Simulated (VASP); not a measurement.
# Li3Y5 (R-3m) in VASP: single point with PBEsol

Aim: the single point of Li3Y5 with PBEsol.

Everything below comes from runs of VASP 6.6.1. Logs are shortened: lines on timing, memory, paths and dates and some standing lists are left out, and cuts for length are marked.

### 1 The cell of the first run

It takes space group R-3m (No. 166, trigonal). The conventional cell has a = 6.787 Å, b = 6.787 Å, c = 16.624 Å, α = 90.00°, β = 90.00°, γ = 120.00°. Within 4.5 Å of Li (site symmetry 2/m) lie 4 Li at 3.39 Å and 8 Y at 3.39 Å. Within 4.5 Å of Y (site symmetry -3m) lie 6 Li at 3.39 Å and 6 Y at 3.39 Å. Within 4.5 Å of Y (site symmetry 2/m) lie 4 Li at 3.39 Å and 8 Y at 3.39 Å. Y (site symmetry -3m) has 6 Li at 3.39 Å and 6 Y at 3.39 Å within 4.5 Å.

### 2 Single point, PBEsol

INCAR reads:

```
SYSTEM = Li3Y5
PREC = Accurate
ENCUT = 750
EDIFF = 1E-6
ISMEAR = 0
SIGMA = 0.05
LREAL = .False.
LASPH = .True.
NELM = 120
ALGO = Normal
ISIF = 2
LWAVE = .False.
LCHARG = .True.
GGA = PS
LELF = .True.
LVHAR = .True.
NBANDS = 42
GGA_COMPAT = .False.
```

KPOINTS reads:

```
regular mesh
0
Gamma
  5 5 5
  0 0 0
```

POSCAR reads:

```
Li3Y5
1.0
    0.0000000000      4.7988998417      4.7988998417
    4.7988998417      0.0000000000      4.7988998417
    4.7988998417      4.7988998417      0.0000000000
Li Y
3 5
Direct
    0.0000000000      0.0000000000      0.0000000000
    0.0000000000      0.0000000000      0.5000000000
    0.5000000000      0.0000000000      0.0000000000
    0.0000000000      0.5000000000      0.0000000000
    0.0000000000      0.5000000000      0.5000000000
    0.5000000000      0.0000000000      0.5000000000
    0.5000000000      0.5000000000      0.0000000000
    0.5000000000      0.5000000000      0.5000000000
```

Potentials or basis: VASP PAW PBE potentials, release 64 (Li_sv, Y_sv).

Command:

```console
$ cat potpaw_PBE.64/Li_sv/POTCAR potpaw_PBE.64/Y_sv/POTCAR > POTCAR
$ mpirun -np 1 vasp_std > vasp.out
```

OUTCAR:

```text
SYSTEM = Li3Y5
   PREC = Accurate
   ENCUT = 750
   EDIFF = 1E-6
   ISMEAR = 0
   LREAL = .False.
   LASPH = .True.
   NELM = 120
   ISIF = 2
   GGA = PS

 ion  position               nearest neighbor table
   1  0.000  0.000  0.000-   4 3.39   5 3.39   6 3.39   4 3.39   5 3.39   7 3.39   6 3.39   7 3.39

   2  0.000  0.000  0.500-   5 3.39   6 3.39   4 3.39   4 3.39   5 3.39   8 3.39   6 3.39   8 3.39

   3  0.500  0.000  0.000-   6 3.39   7 3.39   6 3.39   8 3.39   4 3.39   7 3.39   8 3.39   4 3.39

   4  0.000  0.500  0.000-   1 3.39   5 3.39   7 3.39   2 3.39   5 3.39   8 3.39   1 3.39   2 3.39
                             3 3.39   3 3.39   7 3.39   8 3.39
   5  0.000  0.500  0.500-   2 3.39   4 3.39   8 3.39   1 3.39   4 3.39   7 3.39   1 3.39   2 3.39
                             6 3.39   6 3.39   7 3.39   8 3.39
   6  0.500  0.000  0.500-   2 3.39   3 3.39   8 3.39   1 3.39   3 3.39   7 3.39   5 3.39   7 3.39
                             8 3.39   1 3.39   2 3.39   5 3.39
   7  0.500  0.500  0.000-   3 3.39   4 3.39   8 3.39   5 3.39   6 3.39   8 3.39   1 3.39   3 3.39
                             6 3.39   1 3.39   4 3.39   5 3.39
   8  0.500  0.500  0.500-   5 3.39   6 3.39   7 3.39   3 3.39   4 3.39   7 3.39   2 3.39   3 3.39
                             6 3.39   2 3.39   4 3.39   5 3.39

  LATTYP: Found a face centered cubic cell.
 ALAT       =     9.5977996834

  Lattice vectors:

 A1 = (   0.0000000000,   4.7988998417,   4.7988998417)
 A2 = (   4.7988998417,   0.0000000000,   4.7988998417)
 A3 = (   4.7988998417,   4.7988998417,   0.0000000000)

Analysis of symmetry for initial positions (statically):
=====================================================================
 Subroutine PRICEL returns:
 Original cell was already a primitive cell.

 Routine SETGRP: Setting up the symmetry group for a
 face centered cubic supercell.

 Subroutine GETGRP returns: Found 12 space group operations
 (whereof  4 operations were pure point group operations)
 out of a pool of 48 trial point group operations.

The static configuration has the point symmetry C_2h.
 The point group associated with its full space group is D_3d.

Analysis of symmetry for dynamics (positions and initial velocities):
=====================================================================
 Subroutine PRICEL returns:
 Original cell was already a primitive cell.

 Routine SETGRP: Setting up the symmetry group for a
 face centered cubic supercell.

 Subroutine GETGRP returns: Found 12 space group operations
 (whereof  4 operations were pure point group operations)
 out of a pool of 48 trial point group operations.

The dynamic configuration has the point symmetry C_2h.
 The point group associated with its full space group is D_3d.

 Subroutine INISYM returns: Found 12 space group operations
 (whereof  4 operations are pure point group operations),
 and found     1 'primitive' translations

----------------------------------------------------------------------------------------

                                     Primitive cell

  volume of cell :     221.0319

  direct lattice vectors                    reciprocal lattice vectors
     0.000000000  4.798899842  4.798899842    -0.104190547  0.104190547  0.104190547
     4.798899842  0.000000000  4.798899842     0.104190547 -0.104190547  0.104190547
     4.798899842  4.798899842  0.000000000     0.104190547  0.104190547 -0.104190547

  length of vectors
     6.786669241  6.786669241  6.786669241     0.180463321  0.180463321  0.180463321

  position of ions in fractional coordinates (direct lattice)
     0.000000000  0.000000000  0.000000000
     0.000000000  0.000000000  0.500000000
     0.500000000  0.000000000  0.000000000
     0.000000000  0.500000000  0.000000000
     0.000000000  0.500000000  0.500000000
     0.500000000  0.000000000  0.500000000
     0.500000000  0.500000000  0.000000000
     0.500000000  0.500000000  0.500000000

  ion indices of the primitive-cell ions
   primitive index   ion index
                 1           1
                 2           2
                 3           3
                 4           4
                 5           5
                 6           6
                 7           7
                 8           8

----------------------------------------------------------------------------------------

 KPOINTS: regular mesh

Automatic generation of k-mesh.
 Grid dimensions read from file:
 generate k-points for:    5    5    5

 Generating k-lattice:

  Cartesian coordinates                     Fractional coordinates (reciprocal lattice)
    -0.020838109  0.020838109  0.020838109     0.200000000  0.000000000  0.000000000
     0.020838109 -0.020838109  0.020838109     0.000000000  0.200000000  0.000000000
     0.020838109  0.020838109 -0.020838109     0.000000000  0.000000000  0.200000000

  Length of vectors
     0.036092664  0.036092664  0.036092664

  Shift w.r.t. Gamma in fractional coordinates (k-lattice)
     0.000000000  0.000000000  0.000000000

 Subroutine IBZKPT returns following result:
 ===========================================

 Found     19 irreducible k-points:

 Following reciprocal coordinates:
            Coordinates               Weight
  0.000000  0.000000  0.000000      1.000000
  0.200000  0.000000  0.000000      6.000000
  0.000000  0.200000  0.000000      2.000000
  0.400000  0.000000  0.000000      6.000000
  0.000000  0.400000  0.000000      2.000000
  0.200000  0.200000  0.000000      6.000000
[... 11 lines left out ...]
 -0.400000  0.400000  0.200000     12.000000
  0.200000 -0.400000  0.400000     12.000000
   k-points           NKPTS =     19   k-points in BZ     NKDIM =     19   number of bands    NBANDS=     42
   number of dos      NEDOS =    301   number of ions     NIONS =      8
   total plane-waves  NPLWV = 262144
   dimension x,y,z NGX =    64 NGY =   64 NGZ =   64
   dimension x,y,z NGXF=   128 NGYF=  128 NGZF=  128
   ions per type =               3   5
   NGX,Y,Z   is equivalent  to a cutoff of  15.68, 15.68, 15.68 a.u.
   NGXF,Y,Z  is equivalent  to a cutoff of  31.35, 31.35, 31.35 a.u.
 SYSTEM =  Li3Y5
   PREC   = accura    normal or accurate (medium, high low for compatibility)
   ISTART =      0    job   : 0-new  1-cont  2-samecut
   ICHARG =      2    charge: 1-file 2-atom 10-const
   ISPIN  =      1    spin polarized calculation?
   LNONCOLLINEAR =      F non collinear calculations
   LSORBIT =      F    spin-orbit coupling
   LASPH  =      T    aspherical Exc in radial PAW
   ENCUT  =  750.0 eV  55.12 Ry    7.42 a.u.  15.15 15.15 15.15*2*pi/ulx,y,z
   NELM   =    120;   NELMIN=  2; NELMDL= -5     # of ELM steps
   EDIFF  = 0.1E-05   stopping-criterion for ELM
   LREAL  =      F    real-space projection
   EDIFFG = 0.1E-04   stopping-criterion for IOM
   NSW    =      0    number of steps for IOM
   IBRION =     -1    ionic relax: 0-MD 1-quasi-New 2-CG
   NFREE  =      0    steps in history (QN), initial steepest desc. (CG)
   ISIF   =      2    stress and relaxation
   ISYM   =      2    0-nonsym 1-usesym 2-fastsym
   POTIM  = 0.5000    time-step for ionic-motion
   TEBEG  =    0.0;   TEEND  =   0.0 temperature during run
   PSTRESS=    0.0 pullay stress
   NELECT =      64.0000    total number of electrons
   NUPDOWN=      -1.0000    fix difference up-down
   EMIN   =  10.00;   EMAX   =-10.00  energy-range for DOS
   EFERMI =   0.00;   METHOD = LEGACY
   ISMEAR =     0;   SIGMA  =   0.05  broadening in eV -4-tet -1-fermi 0-gaus
   EFERMI_NEDOS =   21; number of points for ismear=-14 and -15
   IALGO  =     38    algorithm
   IMIX   =      4    mixing-type and parameters
     AMIX     =   0.40;   BMIX     =  1.00
     AMIX_MAG =   1.60;   BMIX_MAG =  1.00
  volume/ion in A,a.u.               =      27.63       186.45
  Fermi-wavevector in a.u.,A,eV,Ry     =   1.083053  2.046674 15.959693  1.173004
  Thomas-Fermi vector in A             =   2.219110
   LORBIT       =      0    0 simple, 1 ext, 2 COOP (PROOUT), +10 PAW based schemes
   GGA     = PS    functional components
   LHFCALC =     F    Hartree Fock is set to
   AEXX    =    0.0000 exact exchange contribution
   IVDW    =     0    specifies the selected vdW correction
   LEPSILON=     F    determine dielectric tensor
   LRPA    =     F    only Hartree local field effects (RPA)
 non-spin polarized calculation
 Gauss-broadening in eV      SIGMA  =   0.05
  energy-cutoff  :      750.00
  volume of cell :      221.03
 maximum number of plane-waves:     10369
 NGX is ok and might be reduce to    64
   NGX = 31   NGY = 31   NGZ = 31

 number of electron      64.0000005 magnetization

 Free energy of the ion-electron system (eV)
  ---------------------------------------------------
  ext. energy  EPLUGINS =         0.00000000
  ---------------------------------------------------
  free energy    TOTEN  =       -38.42142213 eV

  energy without entropy =      -38.40631655  energy(sigma->0) =      -38.41386934

 E-fermi :   2.3455     XC(G=0):  -8.8951

 val. band max:        2.3365048346   @ k =   0.2000   0.0000  -0.4000
 cond. band min:       2.3555842523   @ k =   0.4000   0.0000  -0.4000
 fundamental gap:      0.0190794176
 Fermi energy:         2.3455372711

 k-point     1 :       0.0000    0.0000    0.0000
  band No.  band energies     occupation
      1     -42.9948      2.00000
      2     -42.9919      2.00000
      3     -42.9919      2.00000
      4     -40.5719      2.00000
      5     -40.4398      2.00000
      6     -40.1661      2.00000
[... 34 lines left out ...]
     41       4.3298      0.00000
     42       4.3298      0.00000

 k-point     2 :       0.2000    0.0000    0.0000
  band No.  band energies     occupation
      1     -42.9946      2.00000
      2     -42.9921      2.00000
      3     -42.9919      2.00000
      4     -40.5715      2.00000
      5     -40.4387      2.00000
      6     -40.1625      2.00000
[... 754 lines left out ...]
     41       3.9551      0.00000
     42       4.3640      0.00000

 k-point    19 :       0.2000   -0.4000    0.4000
  band No.  band energies     occupation
      1     -42.9941      2.00000
      2     -42.9926      2.00000
      3     -42.9919      2.00000
      4     -40.5695      2.00000
      5     -40.4373      2.00000
      6     -40.1579      2.00000
[... 34 lines left out ...]
     41       3.9824      0.00000
     42       4.3367      0.00000

------------------------ aborting loop because EDIFF is reached ----------------------------------------

  FORCE on cell =-STRESS in cart. coord.  units (eV):
  Direction    XX          YY          ZZ          XY          YZ          ZX
  --------------------------------------------------------------------------------------
  -------------------------------------------------------------------------------------
  Total       -0.1629670     -0.1629670     -0.1629670      0.1694446      0.1694446     -0.1694446
  in kB       -1.1812864     -1.1812864     -1.1812864      1.2282402      1.2282402     -1.2282402
  external PRESSURE =      -1.1812864 kB  Pullay stress =       0.0000000 kB

 VOLUME and BASIS-vectors are now :
 -----------------------------------------------------------------------------
  energy-cutoff  :      750.00
  volume of cell :      221.03
      direct lattice vectors                 reciprocal lattice vectors
     0.000000000  4.798899842  4.798899842    -0.104190547  0.104190547  0.104190547
     4.798899842  0.000000000  4.798899842     0.104190547 -0.104190547  0.104190547
     4.798899842  4.798899842  0.000000000     0.104190547  0.104190547 -0.104190547

 POSITION                                       TOTAL-FORCE (eV/Angst)
 -----------------------------------------------------------------------------------
      0.00000      0.00000      0.00000         0.000000     -0.000000     -0.000000
      2.39945      2.39945      0.00000        -0.000000      0.000000     -0.000000
      0.00000      2.39945      2.39945         0.000000     -0.000000      0.000000
      2.39945      0.00000      2.39945         0.000000     -0.000000      0.000000
      4.79890      2.39945      2.39945         0.000000     -0.000000     -0.000000
      2.39945      4.79890      2.39945         0.000000     -0.000000      0.000000
      2.39945      2.39945      4.79890         0.000000     -0.000000     -0.000000
      4.79890      4.79890      4.79890         0.000000      0.000000      0.000000
 -----------------------------------------------------------------------------------
    total drift:                               -0.000000     -0.000000      0.000000

  FREE ENERGIE OF THE ION-ELECTRON SYSTEM (eV)
  ---------------------------------------------------
  free  energy   TOTEN  =       -38.4214221283 eV

  energy  without entropy=      -38.4063165527  energy(sigma->0) =      -38.41386934
```

Run time: 5.7 min. Hardware: 1 thread of Intel Xeon Platinum 8488C (Sapphire Rapids), shared host; peak memory 0.72 GiB.

What came out:

```yaml
Free_energy: -38.4214 eV
Pressure: -0.1 GPa
Band_gap_on_the_k_mesh: zero (bands 32 and 33 overlap by 0.17 eV)
```

Stress tensor (GPa, compression positive):
```
-0.12  0.12 -0.12
 0.12 -0.12  0.12
-0.12  0.12 -0.12
```

Caveat: the PAW data sets were made with another functional, which shifts forces and pressure a little.
